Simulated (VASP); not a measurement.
Method: PBE GGA, VASP's PBE PAW potentials (set 64) (plane waves; VASP).

A VASP calculation is set up with these files.

**INCAR**
```
ALGO  =  Normal
AMIX  =  1.0
BMIX  =  0.0001
EDIFF  =  1E-6
ENCUT  =  520
GGA  =  PE
IMIX  =  4
ISIF  =  2
ISMEAR  =  1
LASPH  =  .True.
LCHARG  =  .False.
LMAXMIX  =  4
LREAL  =  .False.
LWAVE  =  .False.
NELM  =  100
PREC  =  Accurate
SIGMA  =  0.1
SYSTEM  =  BRh
```

KPOINTS:
```
Automatic mesh
0
Gamma
9 9 7
0 0 0
```

File POSCAR:
```
BRh
1
    3.3770700000     0.0000000000     0.0000000000
   -1.6885350000     2.9246280000     0.0000000000
    0.0000000000     0.0000000000     4.0956800000
B Rh
2 2
Direct
  0.0000000000   0.0000000000   0.0000000000
  0.0000000000   0.0000000000   0.5000000000
  0.6666670000   0.3333330000   0.7500000000
  0.3333330000   0.6666670000   0.2500000000
```

POTCAR, in this order: B Rh_pv (PBE.64 set). Program: vasp_std.

The run wrote:

File OUTCAR:
```
 ion  position               nearest neighbor table
   1  0.000  0.000  0.000-   2 2.05   2 2.05   4 2.20   3 2.20   4 2.20   3 2.20   3 2.20   4 2.20
  LATTYP: Found a hexagonal cell.
 ALAT       =     3.3770700000
 C/A-ratio  =     1.2127909697
 Subroutine PRICEL returns:
 Original cell was already a primitive cell.
 Subroutine GETGRP returns: Found 24 space group operations
The static configuration has the point symmetry D_3d.
 The point group associated with its full space group is D_6h.
The dynamic configuration has the point symmetry D_3d.
 Subroutine INISYM returns: Found 24 space group operations
 Subroutine IBZKPT returns following result:
 Found     48 irreducible k-points:

 Following reciprocal coordinates:
            Coordinates               Weight
  0.000000  0.000000  0.000000      1.000000
  0.111111 -0.000000  0.000000      6.000000
  0.222222 -0.000000  0.000000      6.000000
  0.333333 -0.000000  0.000000      6.000000
  0.444444 -0.000000  0.000000      6.000000
  0.111111  0.111111  0.000000      6.000000
  0.222222  0.111111  0.000000     12.000000
  0.333333  0.111111  0.000000     12.000000
  0.444444  0.111111  0.000000      6.000000
  0.222222  0.222222  0.000000      6.000000
  0.333333  0.222222  0.000000     12.000000
  0.333333  0.333333  0.000000      2.000000
  0.000000  0.000000  0.142857      2.000000
  0.111111 -0.000000  0.142857     12.000000
  0.222222 -0.000000  0.142857     12.000000
  0.333333 -0.000000  0.142857     12.000000
  0.444444 -0.000000  0.142857     12.000000
  0.111111  0.111111  0.142857     12.000000
  0.222222  0.111111  0.142857     24.000000
  0.333333  0.111111  0.142857     24.000000
  0.444444  0.111111  0.142857     12.000000
  0.222222  0.222222  0.142857     12.000000
  0.333333  0.222222  0.142857     24.000000
  0.333333  0.333333  0.142857      4.000000
  0.000000  0.000000  0.285714      2.000000
  0.111111 -0.000000  0.285714     12.000000
  0.222222 -0.000000  0.285714     12.000000
  0.333333 -0.000000  0.285714     12.000000
  0.444444 -0.000000  0.285714     12.000000
  0.111111  0.111111  0.285714     12.000000
  0.222222  0.111111  0.285714     24.000000
  0.333333  0.111111  0.285714     24.000000
  0.444444  0.111111  0.285714     12.000000
  0.222222  0.222222  0.285714     12.000000
  0.333333  0.222222  0.285714     24.000000
  0.333333  0.333333  0.285714      4.000000
  0.000000  0.000000  0.428571      2.000000
  0.111111 -0.000000  0.428571     12.000000
  0.222222 -0.000000  0.428571     12.000000
  0.333333 -0.000000  0.428571     12.000000
   k-points           NKPTS =     48   k-points in BZ     NKDIM =     48   number of bands    NBANDS=     22
   number of dos      NEDOS =    301   number of ions     NIONS =      4
   total plane-waves  NPLWV =  23520
   dimension x,y,z NGX =    28 NGY =   28 NGZ =   30
   dimension x,y,z NGXF=    56 NGYF=   56 NGZF=   60
   ions per type =               2   2
   PREC   = accura    normal or accurate (medium, high low for compatibility)
   ISTART =      0    job   : 0-new  1-cont  2-samecut
   ICHARG =      2    charge: 1-file 2-atom 10-const
   ISPIN  =      1    spin polarized calculation?
   LNONCOLLINEAR =      F non collinear calculations
   LSORBIT =      F    spin-orbit coupling
   INIWAV =      1    electr: 0-lowe 1-rand  2-diag
   ENCUT  =  520.0 eV  38.22 Ry    6.18 a.u.   6.28  6.28  7.62*2*pi/ulx,y,z
   NELM   =    100;   NELMIN=  2; NELMDL= -5     # of ELM steps
   EDIFF  = 0.1E-05   stopping-criterion for ELM
   LREAL  =      F    real-space projection
   NLSPLINE    = F    spline interpolate recip. space projectors
...
```

OSZICAR:
```
       N       E                     dE             d eps       ncg     rms          rms(c)
DAV:   1     0.371698901579E+03    0.37170E+03   -0.22507E+04  2112   0.181E+03
DAV:   2    -0.197133991925E+02   -0.39141E+03   -0.38275E+03  2322   0.517E+02
DAV:   3    -0.320581668787E+02   -0.12345E+02   -0.12155E+02  2426   0.942E+01
DAV:   4    -0.322188261172E+02   -0.16066E+00   -0.16038E+00  2380   0.107E+01
DAV:   5    -0.322212133424E+02   -0.23872E-02   -0.23871E-02  2552   0.121E+00    0.246E+01
DAV:   6    -0.550391561236E+02   -0.22818E+02   -0.16349E+02  2154   0.114E+02    0.412E+01
DAV:   7    -0.294480133992E+02    0.25591E+02   -0.76794E+01  2172   0.847E+01    0.369E+00
DAV:   8    -0.295496434900E+02   -0.10163E+00   -0.47508E+00  2262   0.130E+01    0.314E+00
DAV:   9    -0.294907763097E+02    0.58867E-01   -0.20797E-01  2178   0.293E+00    0.115E+00
DAV:  10    -0.294865686672E+02    0.42076E-02   -0.26877E-02  2468   0.129E+00    0.225E-01
DAV:  11    -0.294866294638E+02   -0.60797E-04   -0.14451E-03  2256   0.225E-01    0.171E-01
DAV:  12    -0.294865532459E+02    0.76218E-04   -0.21056E-04  2278   0.978E-02    0.701E-02
DAV:  13    -0.294865508424E+02    0.24035E-05   -0.16768E-05  2472   0.269E-02    0.291E-02
DAV:  14    -0.294865504501E+02    0.39232E-06   -0.50517E-07  1362   0.572E-03
   1 F= -.29486550E+02 E0= -.29486487E+02  d E =-.190681E-03
```

### OUTCAR
```
------------------------ aborting loop because EDIFF is reached ----------------------------------------
  FORCE on cell =-STRESS in cart. coord.  units (eV):
  Direction    XX          YY          ZZ          XY          YZ          ZX
  --------------------------------------------------------------------------------------
  Total        0.7998293      0.7998291      0.9866686      0.0000000     -0.0000000      0.0000000
  in kB       31.6789804     31.6789715     39.0791546      0.0000000     -0.0000000      0.0000000
  external PRESSURE =      34.1457022 kB  Pullay stress =       0.0000000 kB
  volume of cell :       40.45
      direct lattice vectors                 reciprocal lattice vectors
     3.377070000  0.000000000  0.000000000     0.296114679  0.170961914  0.000000000
    -1.688535000  2.924628000  0.000000000     0.000000000  0.341923828  0.000000000
     0.000000000  0.000000000  4.095680000     0.000000000  0.000000000  0.244159700
 POSITION                                       TOTAL-FORCE (eV/Angst)
 -----------------------------------------------------------------------------------
      0.00000      0.00000      0.00000         0.000000      0.000000      0.000000
      0.00000      0.00000      2.04784         0.000000      0.000000      0.000000
      1.68854      0.97488      3.07176        -0.000000      0.000000      0.000000
     -0.00000      1.94975      1.02392         0.000000     -0.000000      0.000000
 -----------------------------------------------------------------------------------
    total drift:                               -0.000000      0.000000      0.000000
  FREE ENERGIE OF THE ION-ELECTRON SYSTEM (eV)
  ---------------------------------------------------
  free  energy   TOTEN  =       -29.4865504501 eV

  energy  without entropy=      -29.4863597687  energy(sigma->0) =      -29.48648689
```
(Selected blocks of OUTCAR.)

The structure comes from a computed database's BRh entry (P6_3/mmc); how it stands against other phases isn't given here. The cell was not relaxed at this level. The run is one of a series of settings (AMIX = 1.0, BMIX = 0.0001, IMIX = 4 against the base run), some of them coarse on purpose.
